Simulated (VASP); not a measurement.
Calculation: PBE GGA, VASP's PBE PAW potentials (set 64) (plane waves; VASP 6.6.1).

A VASP calculation is set up with these files.

**INCAR**
```
ALGO=Fast
EDIFF=1E-5
EDIFFG=-0.03
ENCUT=400
GGA=PE
IBRION=2
ISIF=2
ISMEAR=0
ISPIN=2
ISYM=0
LASPH=T
LCHARG=F
LMAXMIX=4
LORBIT=10
LREAL=Auto
LWAVE=T
MAGMOM=73*0.0137
NELECT=295.0
NELM=100
NELMIN=4
NSW=60
NUPDOWN=1
PREC=Normal
SIGMA=0.05
SYSTEM=Ga36N37
```

### KPOINTS
```
Automatic mesh
0
Gamma
1 1 1
0 0 0
```

File POSCAR:
```
Ga36N37
1
    4.8683178927    -8.4321738171     0.0000000000
    4.8683178927     8.4321738171     0.0000000000
    0.0000000000     0.0000000000    10.5562839806
Ga N
36 37
Direct
  0.2222220000   0.1111110000   0.2500000000
  0.1111110000   0.2222220000   0.0000000000
  0.2246430000   0.1119570000   0.7530580000
  0.1175180000   0.2245660000   0.5032000000
  0.2222220000   0.4444440000   0.2500000000
  0.1111110000   0.5555560000   0.0000000000
  0.2241110000   0.4523460000   0.7536580000
  0.1111110000   0.5555560000   0.5000000000
  0.2222220000   0.7777780000   0.2500000000
  0.1111110000   0.8888890000   0.0000000000
  0.2222220000   0.7777780000   0.7500000000
  0.1111110000   0.8888890000   0.5000000000
  0.5555560000   0.1111110000   0.2500000000
  0.4444440000   0.2222220000   0.0000000000
  0.5555560000   0.1111110000   0.7500000000
  0.4421790000   0.2200230000   0.4968720000
  0.5555560000   0.4444440000   0.2500000000
  0.4444440000   0.5555560000   0.0000000000
  0.5506660000   0.4390110000   0.7534650000
  0.4491410000   0.5550940000   0.4980370000
  0.5555560000   0.7777780000   0.2500000000
  0.4444440000   0.8888890000   0.0000000000
  0.5555560000   0.7777780000   0.7500000000
  0.4444440000   0.8888890000   0.5000000000
  0.8888890000   0.1111110000   0.2500000000
  0.7777780000   0.2222220000   0.0000000000
  0.8888890000   0.1111110000   0.7500000000
  0.7777780000   0.2222220000   0.5000000000
  0.8888890000   0.4444440000   0.2500000000
  0.7777780000   0.5555560000   0.0000000000
  0.8888890000   0.4444440000   0.7500000000
  0.7777780000   0.5555560000   0.5000000000
  0.8888890000   0.7777780000   0.2500000000
  0.7777780000   0.8888890000   0.0000000000
  0.8888890000   0.7777780000   0.7500000000
  0.7777780000   0.8888890000   0.5000000000
  0.2239110000   0.1170520000   0.4344490000
  0.1111110000   0.2222220000   0.1885000000
  0.2222220000   0.1111110000   0.9385000000
  0.1100770000   0.2245640000   0.6884440000
  0.2174900000   0.4446560000   0.4347650000
  0.1111110000   0.5555560000   0.1885000000
  0.2222220000   0.4444440000   0.9385000000
  0.1111110000   0.5555560000   0.6885000000
  0.2222220000   0.7777780000   0.4385000000
  0.1111110000   0.8888890000   0.1885000000
  0.2222220000   0.7777780000   0.9385000000
  0.1111110000   0.8888890000   0.6885000000
  0.5555560000   0.1111110000   0.4385000000
  0.4444440000   0.2222220000   0.1885000000
  0.5555560000   0.1111110000   0.9385000000
  0.4463350000   0.2261090000   0.6891220000
  0.5564100000   0.4405510000   0.4431410000
  0.4444440000   0.5555560000   0.1885000000
  0.5555560000   0.4444440000   0.9385000000
  0.4491910000   0.5598330000   0.6840960000
  0.5555560000   0.7777780000   0.4385000000
  0.4444440000   0.8888890000   0.1885000000
  0.5555560000   0.7777780000   0.9385000000
  0.4444440000   0.8888890000   0.6885000000
  0.8888890000   0.1111110000   0.4385000000
  0.7777780000   0.2222220000   0.1885000000
  0.8888890000   0.1111110000   0.9385000000
  0.7777780000   0.2222220000   0.6885000000
  0.8888890000   0.4444440000   0.4385000000
  0.7777780000   0.5555560000   0.1885000000
  0.8888890000   0.4444440000   0.9385000000
  0.7777780000   0.5555560000   0.6885000000
  0.8888890000   0.7777780000   0.4385000000
  0.7777780000   0.8888890000   0.1885000000
  0.8888890000   0.7777780000   0.9385000000
  0.7777780000   0.8888890000   0.6885000000
  0.3297040000   0.3320540000   0.6021280000
```

POTCAR, in this order: Ga N (PBE.64 set). Program: vasp_gam.

The resulting files:

### OSZICAR
```
...
   8 F= -.42602886E+03 E0= -.42602882E+03  d E =-.302991E-01  mag=     1.0000
       N       E                     dE             d eps       ncg     rms          rms(c)
DAV:   1    -0.426029022327E+03   -0.16193E-03   -0.12132E+00   800   0.267E+00    0.254E-01
RMM:   2    -0.426031016904E+03   -0.19946E-02   -0.21834E-02   744   0.307E-01    0.105E-01
RMM:   3    -0.426031528329E+03   -0.51142E-03   -0.42865E-03   817   0.121E-01    0.705E-02
RMM:   4    -0.426031478583E+03    0.49745E-04   -0.46866E-04   769   0.453E-02    0.388E-02
RMM:   5    -0.426031465290E+03    0.13293E-04   -0.23231E-04   746   0.310E-02    0.133E-02
RMM:   6    -0.426031468593E+03   -0.33031E-05   -0.47478E-05   527   0.129E-02
   9 F= -.42603147E+03 E0= -.42603139E+03  d E =-.329069E-01  mag=     1.0000
       N       E                     dE             d eps       ncg     rms          rms(c)
DAV:   1    -0.426033229948E+03   -0.17647E-02   -0.91409E+00   744   0.702E+00    0.780E-01
RMM:   2    -0.426050332892E+03   -0.17103E-01   -0.16539E-01   745   0.817E-01    0.317E-01
RMM:   3    -0.426055131162E+03   -0.47983E-02   -0.30510E-02   819   0.327E-01    0.193E-01
RMM:   4    -0.426054914425E+03    0.21674E-03   -0.35119E-03   771   0.117E-01    0.107E-01
RMM:   5    -0.426054851978E+03    0.62447E-04   -0.14226E-03   747   0.773E-02    0.391E-02
RMM:   6    -0.426054884550E+03   -0.32572E-04   -0.31623E-04   829   0.325E-02    0.228E-02
RMM:   7    -0.426054883110E+03    0.14395E-05   -0.56769E-05   594   0.138E-02
  10 F= -.42605488E+03 E0= -.42605487E+03  d E =-.234145E-01  mag=     1.0000
       N       E                     dE             d eps       ncg     rms          rms(c)
DAV:   1    -0.426054750630E+03    0.13392E-03   -0.76909E-01   784   0.204E+00    0.224E-01
RMM:   2    -0.426056184705E+03   -0.14341E-02   -0.13815E-02   745   0.237E-01    0.921E-02
RMM:   3    -0.426056603815E+03   -0.41911E-03   -0.25659E-03   818   0.953E-02    0.553E-02
RMM:   4    -0.426056584875E+03    0.18940E-04   -0.29405E-04   763   0.347E-02    0.292E-02
RMM:   5    -0.426056582735E+03    0.21403E-05   -0.12407E-04   725   0.225E-02    0.982E-03
RMM:   6    -0.426056585236E+03   -0.25012E-05   -0.24779E-05   479   0.942E-03
  11 F= -.42605659E+03 E0= -.42605658E+03  d E =-.251166E-01  mag=     1.0000
       N       E                     dE             d eps       ncg     rms          rms(c)
DAV:   1    -0.426051920132E+03    0.46626E-02   -0.62111E+00   744   0.569E+00    0.680E-01
RMM:   2    -0.426063735087E+03   -0.11815E-01   -0.11557E-01   744   0.681E-01    0.275E-01
RMM:   3    -0.426067454681E+03   -0.37196E-02   -0.23859E-02   806   0.272E-01    0.164E-01
RMM:   4    -0.426067329663E+03    0.12502E-03   -0.27811E-03   773   0.997E-02    0.908E-02
RMM:   5    -0.426067273659E+03    0.56005E-04   -0.10374E-03   747   0.642E-02    0.325E-02
RMM:   6    -0.426067298619E+03   -0.24960E-04   -0.26373E-04   819   0.280E-02    0.193E-02
RMM:   7    -0.426067298518E+03    0.10106E-06   -0.40277E-05   502   0.117E-02
  12 F= -.42606730E+03 E0= -.42606730E+03  d E =-.107133E-01  mag=     1.0000
       N       E                     dE             d eps       ncg     rms          rms(c)
DAV:   1    -0.426067288628E+03    0.99910E-05   -0.17574E-02   880   0.301E-01    0.353E-02
RMM:   2    -0.426067319477E+03   -0.30849E-04   -0.30278E-04   738   0.348E-02    0.142E-02
RMM:   3    -0.426067328415E+03   -0.89380E-05   -0.55661E-05   526   0.137E-02    0.794E-03
RMM:   4    -0.426067328091E+03    0.32412E-06   -0.67759E-06   453   0.527E-03
  13 F= -.42606733E+03 E0= -.42606733E+03  d E =-.107429E-01  mag=     1.0000
       N       E                     dE             d eps       ncg     rms          rms(c)
DAV:   1    -0.426064300492E+03    0.30279E-02   -0.22780E+00   744   0.317E+00    0.454E-01
RMM:   2    -0.426069174374E+03   -0.48739E-02   -0.42870E-02   745   0.397E-01    0.183E-01
RMM:   3    -0.426070778195E+03   -0.16038E-02   -0.79433E-03   808   0.160E-01    0.995E-02
RMM:   4    -0.426070770146E+03    0.80485E-05   -0.10309E-03   762   0.568E-02    0.519E-02
RMM:   5    -0.426070775924E+03   -0.57778E-05   -0.34198E-04   749   0.369E-02    0.202E-02
RMM:   6    -0.426070782636E+03   -0.67122E-05   -0.71516E-05   582   0.154E-02
  14 F= -.42607078E+03 E0= -.42607078E+03  d E =-.345455E-02  mag=     1.0000
       N       E                     dE             d eps       ncg     rms          rms(c)
DAV:   1    -0.426070772270E+03    0.36545E-05   -0.91771E-03   880   0.201E-01    0.277E-02
RMM:   2    -0.426070788405E+03   -0.16136E-04   -0.14871E-04   653   0.237E-02    0.112E-02
RMM:   3    -0.426070794421E+03   -0.60151E-05   -0.26109E-05   465   0.946E-03    0.538E-03
RMM:   4    -0.426070794382E+03    0.38901E-07   -0.40675E-06   432   0.356E-03
  15 F= -.42607079E+03 E0= -.42607079E+03  d E =-.346629E-02  mag=     1.0000
       N       E                     dE             d eps       ncg     rms          rms(c)
DAV:   1    -0.426070350508E+03    0.44391E-03   -0.90896E-01   744   0.206E+00    0.272E-01
RMM:   2    -0.426072183723E+03   -0.18332E-02   -0.16443E-02   744   0.250E-01    0.108E-01
RMM:   3    -0.426072828585E+03   -0.64486E-03   -0.35132E-03   807   0.100E-01    0.593E-02
RMM:   4    -0.426072824565E+03    0.40206E-05   -0.39504E-04   766   0.355E-02    0.314E-02
RMM:   5    -0.426072821940E+03    0.26250E-05   -0.13630E-04   721   0.229E-02    0.117E-02
RMM:   6    -0.426072824611E+03   -0.26710E-05   -0.26229E-05   481   0.967E-03
  16 F= -.42607282E+03 E0= -.42607282E+03  d E =-.203023E-02  mag=     1.0000
       N       E                     dE             d eps       ncg     rms          rms(c)
DAV:   1    -0.426072663947E+03    0.15799E-03   -0.10305E-01   768   0.695E-01    0.924E-02
RMM:   2    -0.426072881389E+03   -0.21744E-03   -0.19422E-03   745   0.852E-02    0.368E-02
RMM:   3    -0.426072950984E+03   -0.69595E-04   -0.36256E-04   749   0.343E-02    0.202E-02
RMM:   4    -0.426072950541E+03    0.44260E-06   -0.42499E-05   497   0.122E-02
  17 F= -.42607295E+03 E0= -.42607295E+03  d E =-.215616E-02  mag=     1.0000
       N       E                     dE             d eps       ncg     rms          rms(c)
DAV:   1    -0.426071735309E+03    0.12157E-02   -0.92298E-01   744   0.212E+00    0.264E-01
RMM:   2    -0.426073562881E+03   -0.18276E-02   -0.16670E-02   745   0.250E-01    0.105E-01
RMM:   3    -0.426074133054E+03   -0.57017E-03   -0.31167E-03   809   0.100E-01    0.580E-02
RMM:   4    -0.426074118296E+03    0.14757E-04   -0.36686E-04   765   0.363E-02    0.301E-02
RMM:   5    -0.426074115513E+03    0.27834E-05   -0.13011E-04   717   0.226E-02    0.119E-02
RMM:   6    -0.426074118654E+03   -0.31410E-05   -0.29737E-05   496   0.981E-03
  18 F= -.42607412E+03 E0= -.42607412E+03  d E =-.116811E-02  mag=     1.0000
       N       E                     dE             d eps       ncg     rms          rms(c)
DAV:   1    -0.426074118659E+03   -0.31459E-05   -0.29022E-04   784   0.379E-02    0.639E-03
RMM:   2    -0.426074119716E+03   -0.10576E-05   -0.93648E-06   452   0.625E-03    0.296E-03
RMM:   3    -0.426074119949E+03   -0.23242E-06   -0.14937E-06   350   0.265E-03    0.182E-03
RMM:   4    -0.426074119986E+03   -0.36700E-07   -0.34452E-07   179   0.157E-03
  19 F= -.42607412E+03 E0= -.42607412E+03  d E =-.116944E-02  mag=     1.0000
       N       E                     dE             d eps       ncg     rms          rms(c)
DAV:   1    -0.426073816608E+03    0.30334E-03   -0.37481E-01   752   0.138E+00    0.169E-01
RMM:   2    -0.426074580123E+03   -0.76352E-03   -0.71675E-03   746   0.167E-01    0.684E-02
RMM:   3    -0.426074793285E+03   -0.21316E-03   -0.11952E-03   819   0.663E-02    0.393E-02
RMM:   4    -0.426074785721E+03    0.75647E-05   -0.15237E-04   744   0.241E-02    0.202E-02
RMM:   5    -0.426074785740E+03   -0.19085E-07   -0.55597E-05   626   0.155E-02
  20 F= -.42607479E+03 E0= -.42607479E+03  d E =-.665754E-03  mag=     1.0000
```

### OUTCAR
```
------------------------ aborting loop because EDIFF is reached ----------------------------------------
  FORCE on cell =-STRESS in cart. coord.  units (eV):
  Direction    XX          YY          ZZ          XY          YZ          ZX
  --------------------------------------------------------------------------------------
  Total       23.0907170     23.5822740      9.9654538      0.0451690      0.0512233     -0.0860617
  in kB       42.6862950     43.5950042     18.4224812      0.0835010      0.0946932     -0.1590966
  external PRESSURE =      34.9012601 kB  Pullay stress =       0.0000000 kB
  volume of cell :      866.68
      direct lattice vectors                 reciprocal lattice vectors
     4.868317893 -8.432173817  0.000000000     0.102704879 -0.059296690  0.000000000
     4.868317893  8.432173817  0.000000000     0.102704879  0.059296690  0.000000000
     0.000000000  0.000000000 10.556283981     0.000000000  0.000000000  0.094730305
  FREE ENERGIE OF THE ION-ELECTRON SYSTEM (eV)
  ---------------------------------------------------
  free  energy   TOTEN  =      -426.0747857398 eV

  energy  without entropy=     -426.0747855255  energy(sigma->0) =     -426.07478563

 total charge

# of ion       s       p       d       tot
------------------------------------------
    1        1.001   1.364   0.365   2.730
    2        0.999   1.354   0.361   2.714
    3        0.972   1.291   0.357   2.620
    4        0.969   1.293   0.366   2.628
    5        1.001   1.364   0.365   2.730
    6        0.999   1.354   0.360   2.714
    7        0.972   1.292   0.357   2.621
    8        1.005   1.378   0.371   2.754
    9        1.000   1.357   0.361   2.718
   10        0.999   1.354   0.360   2.714
   11        0.997   1.348   0.358   2.703
   12        1.005   1.378   0.371   2.754
   13        1.000   1.354   0.360   2.713
   14        0.999   1.353   0.360   2.713
   15        1.034   1.454   0.401   2.889
   16        0.969   1.293   0.365   2.627
   17        1.001   1.363   0.365   2.729
   18        0.999   1.353   0.360   2.713
   19        0.972   1.290   0.357   2.619
   20        0.969   1.294   0.366   2.628
   21        1.000   1.354   0.359   2.713
   22        1.002   1.374   0.368   2.744
   23        1.034   1.453   0.400   2.888
   24        0.997   1.344   0.356   2.696
   25        1.000   1.354   0.360   2.713
   26        1.002   1.375   0.369   2.746
   27        1.034   1.453   0.400   2.888
   28        0.997   1.344   0.356   2.697
   29        1.000   1.357   0.361   2.718
   30        0.999   1.354   0.360   2.712
   31        0.997   1.348   0.358   2.703
   32        1.005   1.378   0.371   2.754
   33        1.000   1.357   0.361   2.718
   34        1.002   1.375   0.369   2.746
   35        0.997   1.347   0.358   2.702
   36        0.997   1.344   0.356   2.697
   37        1.245   2.448   0.000   3.693
   38        1.240   2.450   0.000   3.690
   39        1.241   2.447   0.000   3.688
   40        1.268   2.414   0.000   3.682
   41        1.244   2.449   0.000   3.693
   42        1.240   2.451   0.000   3.691
   43        1.241   2.447   0.000   3.688
   44        1.240   2.442   0.000   3.682
   45        1.240   2.453   0.000   3.693
   46        1.240   2.451   0.000   3.691
   47        1.240   2.451   0.000   3.690
   48        1.240   2.442   0.000   3.682
   49        1.241   2.443   0.000   3.684
   50        1.240   2.450   0.000   3.690
   51        1.240   2.457   0.000   3.697
   52        1.269   2.414   0.000   3.682
   53        1.245   2.448   0.000   3.693
   54        1.240   2.450   0.000   3.690
   55        1.241   2.447   0.000   3.688
   56        1.268   2.414   0.000   3.683
   57        1.241   2.442   0.000   3.683
   58        1.239   2.454   0.000   3.693
   59        1.240   2.457   0.000   3.697
   60        1.242   2.461   0.000   3.703
   61        1.241   2.442   0.000   3.684
   62        1.239   2.454   0.000   3.694
   63        1.240   2.457   0.000   3.697
   64        1.242   2.462   0.000   3.704
   65        1.240   2.453   0.000   3.693
   66        1.240   2.451   0.000   3.691
   67        1.240   2.450   0.000   3.690
   68        1.240   2.441   0.000   3.682
   69        1.240   2.453   0.000   3.693
   70        1.239   2.454   0.000   3.694
   71        1.240   2.451   0.000   3.690
   72        1.242   2.461   0.000   3.703
   73        1.357   2.238   0.000   3.595
--------------------------------------------------
tot         82.029 139.141  13.151 234.321

 magnetization (x)

# of ion       s       p       d       tot
------------------------------------------
    1       -0.007   0.003   0.001  -0.003
    2       -0.008  -0.000   0.000  -0.008
    3       -0.013  -0.008   0.011  -0.010
    4       -0.013  -0.005   0.014  -0.004
    5       -0.007   0.003   0.001  -0.003
    6       -0.008   0.000   0.000  -0.007
    7       -0.013  -0.008   0.011  -0.010
    8       -0.006   0.001   0.001  -0.004
...
```
(Selected blocks of OUTCAR.)

File CONTCAR:
```
Ga36N37
   1.00000000000000
     4.8683178927000004   -8.4321738171000007    0.0000000000000000
     4.8683178927000004    8.4321738171000007    0.0000000000000000
     0.0000000000000000    0.0000000000000000   10.5562839805999999
  Ga              N
    36    37
Direct
     0.2217690050181705    0.1101721320874560    0.2475631072517258
     0.1113606141824913    0.2225410617123014    0.9980492858615673
     0.2257189440574719    0.1179073419623205    0.7463692597572462
     0.1175926261543656    0.2257550931824811    0.5028993829003044
     0.2217138638638431    0.4451532338845007    0.2474786577499379
     0.1113156537161638    0.5557372423462119    0.9973067202705934
     0.2255720128257993    0.4418886046947726    0.7463045335150162
     0.1109413640874926    0.5559331244570489    0.4991219559427518
     0.2212468438588645    0.7773483263667751    0.2500433354851649
     0.1113404684224781    0.8893658125803638    0.9973499190923821
     0.2227698511561904    0.7784123270030190    0.7482915681096398
     0.1109505360341421    0.8886092368363230    0.4992992333316817
     0.5551009309673773    0.1118049901513312    0.2517128332954048
     0.4446232470050100    0.2222003675080568    0.9980026155858971
     0.5619153494236192    0.1055424155214966    0.7547706981410699
     0.4413448134960882    0.2254421340437849    0.5028215399864669
     0.5563056457189467    0.4448364996813138    0.2474539007616432
     0.4447095637703401    0.5559552006683911    0.9979021349896413
     0.5486969909162621    0.4411036100899147    0.7462965088413078
     0.4412882078282905    0.5493862745867621    0.5028532569520278
     0.5551182568100103    0.7766069443666117    0.2516784154664364
     0.4434892984697288    0.8885017758157976    0.0034845326843556
     0.5617346770117011    0.7898669447333393    0.7546532694528496
     0.4453930775970735    0.8894471496418718    0.4994958179804629
     0.8904439131762555    0.1118990290705509    0.2517717487111046
     0.7785533539850421    0.2234969385803163    0.0035576562385847
     0.8775253926381896    0.1057476359780643    0.7547835479220583
     0.7774823824596591    0.2215844007176533    0.4994743899362891
     0.8894012448903829    0.4455920371138721    0.2499608604043594
     0.7774271565874918    0.5555259612935750    0.9973432268984450
     0.8887440221545908    0.4444261279039928    0.7482466878040729
     0.7781440971517218    0.5558716290298017    0.4992180599942604
     0.8894224608387139    0.7772326152396188    0.2500534824530113
     0.7786642479249863    0.8887279903919888    0.0034831437157277
     0.8887776927825356    0.7781500746475638    0.7483566311628930
     0.7775066613550414    0.8894334966690260    0.4995298733301866
     0.2193576406077924    0.1055387943476214    0.4333714118530440
     0.1111695381341087    0.2223432180334163    0.1862838466744932
     0.2226283447016337    0.1119609949614961    0.9360450747460470
     0.0897509626377462    0.2119232967625640    0.6948736549620357
     0.2194373695355960    0.4474754382214405    0.4332949955364589
     0.1104594355876808    0.5562827489338640    0.1853092744116903
     0.2226060603121658    0.4444398574621735    0.9360542112880320
     0.1119868610826241    0.5551361830565620    0.6875814983261276
     0.2221897255085655    0.7779135823276010    0.4380262755457096
     0.1105229539201445    0.8877595002852461    0.1853797109740928
     0.2231347028110273    0.7784651064798976    0.9369103130181288
     0.1120160806033405    0.8908853084088151    0.6876507090155390
     0.5548183972339916    0.1121044372720702    0.4387999669630167
     0.4445169002000383    0.2220387499954371    0.1862258036268698
     0.5572975755857908    0.1098738418841600    0.9426362086973282
     0.4554898425443284    0.2112912800044593    0.6948909234814221
     0.5612401253673470    0.4473846741740316    0.4332949103127479
     0.4444899963028462    0.5558387280231349    0.1861659868849597
     0.5547558444297148    0.4441185898000493    0.9360883262456570
     0.4553082371007185    0.5776420349160515    0.6947865061581325
     0.5548196684328280    0.7762167407354573    0.4387850036200281
     0.4439031268364569    0.8886327586046056    0.1907897775852551
     0.5573569215890573    0.7809967904630858    0.9425883568764398
     0.4445081965630179    0.8891040687987527    0.6879538291749157
     0.8906753804563210    0.1121281489482884    0.4387856825000622
     0.7782675537399799    0.2229503143417270    0.1907144847160061
     0.8863629860663446    0.1100159477983217    0.9426457569672899
     0.7782193113987490    0.2227577886523929    0.6878552926249887
     0.8890083176771580    0.4447902763246821    0.4379624329844519
     0.7787996506498986    0.5561518218563050    0.1853681102544394
     0.8885625427289497    0.4439203962498774    0.9368540099460015
     0.7758631492390499    0.5548607265215262    0.6876569651815931
     0.8889917262709202    0.7778058357171225    0.4380246989805032
     0.7782891842144715    0.8887308072233413    0.1907032610362021
     0.8886260304002881    0.7782963114977351    0.9369150083575349
     0.7781710516254727    0.8892912954456689    0.6878749626435547
     0.3336721395672891    0.3335458249127380    0.6173059658525516
```

At this cut-off the stress carries a Pulay error, which pulls relaxed volumes low. The cell is charged, with a uniform compensating background. The supercell is sampled at Γ alone, which is coarse: total energies, pressure and levels can be off, energies of defects by several tenths of an eV.

The cell is a supercell with a defect, built from GaN (wurtzite): N_i, charge -2. The added N sits in the open channel, not in a split interstitial with a lattice N. The charge is that of the whole cell: small negative s moments on atoms throughout the cell show that one electron has gone into the conduction band, with its spin opposite to the defect's, so this is not a bound -2 state of the defect.
